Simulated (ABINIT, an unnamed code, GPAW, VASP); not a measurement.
**FeCl4 (Cmmm, 5 atoms in the cell) computed with different codes at matched settings**

Self-consistent single point.

```
CELL_PARAMETERS angstrom
      3.83695    -4.60143     0.00000
      3.83695     4.60143     0.00000
      0.00000     0.00000     3.49635
ATOMIC_POSITIONS crystal
  Fe 0.50000 0.50000 0.50000
  Cl 0.73274 0.26726 0.50000
  Cl 0.26726 0.73274 0.50000
  Cl 0.28356 0.28356 0.00000
  Cl 0.71644 0.71644 0.00000
```
Moments meant for the start (each program seeds them in its own way; μB, in the order of the atoms Fe Cl Cl Cl Cl): 4.0 0.0 0.0 0.0 0.0.

Shared settings, as the unnamed code writes them: kpoints.mp_grid.grid = 3 3 5; scf.occupations.method = fermi_dirac; scf.occupations.width = 0.05 eV. Potentials and cutoffs stand in the table.

```json
[
 {"code": "GPAW", "model": "LDA (Perdew-Wang 92), GPAW PAW datasets LDA (gpaw-data 1.0.1)", "pressure (GPa)": "-4.35", "largest force (eV/Å)": "0.598", "size of the net moment (μB/atom)": "0.71", "cutoff": "800 eV"},
 {"code": "unnamed code", "model": "LDA (PW92), PAW files made with PBE", "pressure (GPa)": "-4.44", "largest force (eV/Å)": "0.616", "size of the net moment (μB/atom)": "0.71", "cutoff": "default"},
 {"code": "ABINIT", "model": "LDA (PW92), norm-conserving pseudopotentials (PseudoDojo nc-sr-04 LDA standard)", "pressure (GPa)": "-4.35", "largest force (eV/Å)": "0.591", "size of the net moment (μB/atom)": "0.72", "cutoff": "90 Ry"},
 {"code": "VASP", "model": "LDA (PZ), VASP's LDA PAW potentials (set 64)", "pressure (GPa)": "-4.96", "largest force (eV/Å)": "0.665", "size of the net moment (μB/atom)": "0.70", "cutoff": "300 eV"}
]
```

Size of the force on each atom (eV/Å): Sizes of forces hide their directions.

```
code      Fe1    Cl2    Cl3    Cl4    Cl5
------  -----  -----  -----  -----  -----
GPAW    0.000  0.464  0.464  0.598  0.598
unnamed  0.000  0.530  0.530  0.616  0.616
ABINIT  0.000  0.519  0.519  0.591  0.591
VASP    0.000  0.531  0.531  0.665  0.665
```

On the unnamed code's run: with one magnetic atom in the cell only a parallel order is possible.

The spread over the programs that give each value: pressure within 0.61 GPa; largest force within 0.074 eV/Å; size of the net moment within 0.02 μB/atom.

The unnamed code's pressure is given at a fixed set of plane waves, as the other plane-wave codes print theirs. The same LDA comes in different parametrisations, which differ slightly.

The shared mesh is coarse (it stands for a supercell whose shortest vector is 17 Å), so the values are not converged in it.

VASP's run is marked for a possible Pulay error in its stress at this cutoff; no cutoff test was made.

The starting cell comes from a database of computed structures (which also holds hypothetical and non-ambient phases and stackings), without a prior relaxation at this level.

Left out of this page: Elk and SIESTA (not drawn, or without a comparable value).

Keys are those of the unnamed code.
